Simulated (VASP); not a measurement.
```
CELL_PARAMETERS angstrom
      3.79193     0.00000     0.00000
     -1.89596     3.28391     0.00000
      0.00000     0.00000     6.59620
ATOMIC_POSITIONS crystal
  Y  0.66667 0.33333 0.71734
  Y  0.33333 0.66667 0.28266
  S  0.00000 0.00000 0.00000
  O  0.33333 0.66667 0.62965
  O  0.66667 0.33333 0.37035
```

Computed with r2SCAN meta-GGA, VASP's PBE PAW potentials (set 64) (plane waves; VASP). Numerical set-up: 520 eV cut-off, 8×8×4 Γ-centred mesh, tetrahedra with Blöchl corrections, potentials Y_sv S O.

Task: Give the energies of bands 12 to 23 at the high-symmetry points, in eV from the valence-band maximum.

Result: 
```json
[
 {"band": "12", "Γ": "-3.39", "M": "-3.86", "K": "-3.35", "A": "-3.70", "L": "-4.39", "H": "-3.66"},
 {"band": "13", "Γ": "-3.39", "M": "-3.22", "K": "-3.06", "A": "-3.54", "L": "-2.98", "H": "-3.66"},
 {"band": "14", "Γ": "-3.32", "M": "-3.04", "K": "-3.06", "A": "-3.54", "L": "-2.93", "H": "-3.35"},
 {"band": "15", "Γ": "-3.07", "M": "-3.02", "K": "-2.61", "A": "-2.82", "L": "-2.90", "H": "-2.26"},
 {"band": "16", "Γ": "-2.97", "M": "-2.25", "K": "-2.61", "A": "-2.82", "L": "-2.34", "H": "-2.26"},
 {"band": "17", "Γ": "-2.97", "M": "-1.79", "K": "-2.08", "A": "-1.67", "L": "-1.64", "H": "-2.04"},
 {"band": "18", "Γ": "-0.34", "M": "-1.64", "K": "-1.65", "A": "-1.55", "L": "-1.63", "H": "-1.41"},
 {"band": "19", "Γ": "-0.07", "M": "-1.10", "K": "-1.65", "A": "0.00", "L": "-1.02", "H": "-1.20"},
 {"band": "20", "Γ": "-0.07", "M": "-0.98", "K": "-1.29", "A": "0.00", "L": "-0.99", "H": "-1.20"},
 {"band": "21", "Γ": "3.72", "M": "3.92", "K": "3.44", "A": "4.33", "L": "4.76", "H": "4.13"},
 {"band": "22", "Γ": "4.86", "M": "5.72", "K": "5.81", "A": "5.30", "L": "4.81", "H": "4.67"},
 {"band": "23", "Γ": "4.86", "M": "6.15", "K": "6.66", "A": "5.30", "L": "5.76", "H": "6.09"}
]
```

The gap is indirect, 3.44 eV, from the valence maximum at A to the conduction minimum at K.

The structure comes from a computed database's Y2SO2 entry (P-3m1); how it stands against other phases isn't given here. It was relaxed first.
